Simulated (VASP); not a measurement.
All values below come from PW91 GGA, VASP's PBE PAW potentials (set 64) (plane waves; VASP 6.6.1).

The input files of a VASP run:

**KPOINTS**
```
K-points
0
gamma
 11 11 6
0 0 0
```

### INCAR
```
! general
SYSTEM  = MnAs
PREC    = Accurate
ENCUT   = 520   ! plane-wave cut-off (eV)
LREAL   = .FALSE.
LASPH   = .TRUE.

! electronic loop
EDIFF   = 1E-7   ! SCF stop (eV)
NELM    = 100   ! most electronic steps
ALGO    = Normal   ! blocked Davidson
LMAXMIX = 4   ! l cut-off of mixed one-centre charges

! smearing
ISMEAR  = -5   ! tetrahedra, Bloechl

! functional
GGA     = 91   ! PW91

! spin
ISPIN   = 2   ! spin-polarised
MAGMOM  = 2.8 2.8 -0.1 -0.1

! ions
ISIF    = 2

! output
LWAVE   = .FALSE.
LCHARG  = .TRUE.
LORBIT  = 11   ! lm-projected
NEDOS   = 601

! other
LEFG    = .TRUE.
```

**POSCAR**
```
MnAs
1
    1.8232418433    -3.1579470349    -0.0000000000
    1.8232418433     3.1579470349     0.0000000000
    0.0000000000     0.0000000000     5.4862762917
Mn As
2 2
Direct
  0.0000000000   0.0000000000   0.5000000000
  0.0000000000   0.0000000000   1.0000000000
  0.3333330000   0.6666670000   0.2500000000
  0.6666670000   0.3333330000   0.7500000000
```

POTCAR, in this order: Mn_pv As (PBE.64 set). Program: vasp_std.

What VASP printed:

File OSZICAR:
```
       N       E                     dE             d eps       ncg     rms          rms(c)
DAV:   1     0.343923103922E+03    0.34392E+03   -0.19764E+04  6688   0.155E+03
DAV:   2    -0.974110465738E+01   -0.35366E+03   -0.34154E+03  6470   0.434E+02
DAV:   3    -0.302469961236E+02   -0.20506E+02   -0.19874E+02  7778   0.110E+02
DAV:   4    -0.307187192475E+02   -0.47172E+00   -0.46899E+00  6872   0.155E+01
DAV:   5    -0.307246693436E+02   -0.59501E-02   -0.59429E-02  7399   0.207E+00    0.177E+01
DAV:   6    -0.320511609899E+02   -0.13265E+01   -0.41617E+01  6691   0.658E+01    0.214E+01
DAV:   7    -0.279804108819E+02    0.40708E+01   -0.17385E+01  6527   0.462E+01    0.510E+00
DAV:   8    -0.280606899955E+02   -0.80279E-01   -0.10961E+00  6553   0.554E+00    0.275E+00
DAV:   9    -0.280477019583E+02    0.12988E-01   -0.14620E-01  6786   0.340E+00    0.985E-01
DAV:  10    -0.280483463655E+02   -0.64441E-03   -0.15005E-02  6768   0.917E-01    0.533E-01
DAV:  11    -0.280481712994E+02    0.17507E-03   -0.28009E-03  6934   0.498E-01    0.186E-01
DAV:  12    -0.280481144393E+02    0.56860E-04   -0.51642E-04  7682   0.197E-01    0.522E-02
DAV:  13    -0.280480527951E+02    0.61644E-04   -0.57829E-05  7104   0.498E-02    0.219E-02
DAV:  14    -0.280480564292E+02   -0.36340E-05   -0.12414E-05  6951   0.269E-02    0.838E-03
DAV:  15    -0.280480618591E+02   -0.54299E-05   -0.10939E-06  6737   0.805E-03    0.254E-03
DAV:  16    -0.280480622435E+02   -0.38438E-06   -0.21478E-07  5108   0.298E-03    0.184E-03
DAV:  17    -0.280480610926E+02    0.11509E-05   -0.39623E-08  3286   0.160E-03    0.438E-04
DAV:  18    -0.280480610006E+02    0.91936E-07   -0.96897E-09  3258   0.659E-04
   1 F= -.28048061E+02 E0= -.28048061E+02  d E =0.000000E+00  mag=     5.2914
```

**OUTCAR**
```
------------------------ aborting loop because EDIFF is reached ----------------------------------------
  FORCE on cell =-STRESS in cart. coord.  units (eV):
  Direction    XX          YY          ZZ          XY          YZ          ZX
  --------------------------------------------------------------------------------------
  Total       -0.4047144     -0.4047143     -0.3737368      0.0000000      0.0000000     -0.0000000
  in kB      -10.2636656    -10.2636626     -9.4780635      0.0000000      0.0000000     -0.0000000
  external PRESSURE =     -10.0017972 kB  Pullay stress =       0.0000000 kB
  volume of cell :       63.18
      direct lattice vectors                 reciprocal lattice vectors
     1.823241843 -3.157947035  0.000000000     0.274236795 -0.158330711  0.000000000
     1.823241843  3.157947035  0.000000000     0.274236795  0.158330711  0.000000000
     0.000000000  0.000000000  5.486276292     0.000000000  0.000000000  0.182272993
 POSITION                                       TOTAL-FORCE (eV/Angst)
 -----------------------------------------------------------------------------------
      0.00000      0.00000      2.74314         0.000000     -0.000000     -0.000000
      0.00000      0.00000      0.00000         0.000000     -0.000000     -0.000000
      1.82324      1.05265      1.37157        -0.000000      0.000000      0.000000
      1.82324     -1.05265      4.11471         0.000000     -0.000000      0.000000
 -----------------------------------------------------------------------------------
    total drift:                                0.000000      0.000000      0.000000
  FREE ENERGIE OF THE ION-ELECTRON SYSTEM (eV)
  ---------------------------------------------------
  free  energy   TOTEN  =       -28.0480610006 eV

  energy  without entropy=      -28.0480610006  energy(sigma->0) =      -28.04806100

 total charge

# of ion       s       p       d       tot
------------------------------------------
    1        0.292   6.268   5.146  11.707
    2        0.292   6.268   5.146  11.707
    3        1.216   1.537   0.064   2.817
    4        1.216   1.537   0.064   2.817
--------------------------------------------------
tot          3.017  15.611  10.420  29.048

 magnetization (x)

# of ion       s       p       d       tot
------------------------------------------
    1        0.026   0.020   2.647   2.692
    2        0.026   0.020   2.647   2.692
    3       -0.001  -0.104   0.006  -0.098
    4       -0.001  -0.104   0.006  -0.098
--------------------------------------------------
tot          0.050  -0.169   5.306   5.188

 Electric field gradients after diagonalization (V/A^2)
 (convention: |V_zz| > |V_xx| > |V_yy|)
----------------------------------------------------------------------
 ion       V_xx      V_yy      V_zz     asymmetry (V_yy - V_xx)/ V_zz
----------------------------------------------------------------------
   1      22.296    22.281   -44.578       0.000
   2      22.296    22.281   -44.578       0.000
   3      -9.342    -9.341    18.683       0.000
   4      -9.342    -9.341    18.683       0.000
```
(Selected blocks of OUTCAR.)

File OUTCAR:
```
 val. band max:        7.4758345384   @ k =   0.1818   0.0000   0.0000

 cond. band min:       7.2942085741   @ k =   0.1818   0.1818   0.5000


 Fermi energy:         7.4298466850

 spin component 1

 k-point     1 :       0.0000    0.0000    0.0000
  band No.  band energies     occupation
      1     -41.9767      1.00000
      2     -41.9767      1.00000
      3     -41.9619      1.00000
      4     -41.9619      1.00000
      5     -41.8163      1.00000
      6     -41.6696      1.00000
      7      -6.1392      1.00000
      8      -3.2498      1.00000
      9       0.7796      1.00000
     10       3.2178      1.00000
     11       3.2178      1.00000
     12       4.1274      1.00000
     13       4.7473      1.00000
     14       4.7473      1.00000
     15       5.0357      1.00000
     16       5.0357      1.00000
     17       6.0776      1.00000
     18       6.0776      1.00000
     19       7.5970     -0.19926
     20       8.0799      0.00000
     21       8.0799      0.00000
     22       9.2592      0.00000
     23      10.7549      0.00000
     24      10.7549      0.00000
     25      11.4351      0.00000

 k-point     2 :       0.0909    0.0000    0.0000
  band No.  band energies     occupation
      1     -41.9774      1.00000
      2     -41.9769      1.00000
      3     -41.9625      1.00000
      4     -41.9620      1.00000
      5     -41.8162      1.00000
      6     -41.6695      1.00000
      7      -6.0326      1.00000
      8      -3.2360      1.00000
      9       0.9064      1.00000
     10       3.1904      1.00000
     11       3.2479      1.00000
     12       4.0968      1.00000
     13       4.6345      1.00000
     14       4.6898      1.00000
     15       4.9181      1.00000
     16       5.0782      1.00000
     17       6.0309      1.00000
     18       6.0738      1.00000
     19       7.5106      0.47648
     20       7.5700     -0.02474
     21       7.9279      0.00000
...
```

For a metal the tetrahedron method with Blöchl corrections gives inexact stress and forces.

The compound is MnAs in the NiAs type structure. It was relaxed first, which changed the volume by -8 %.
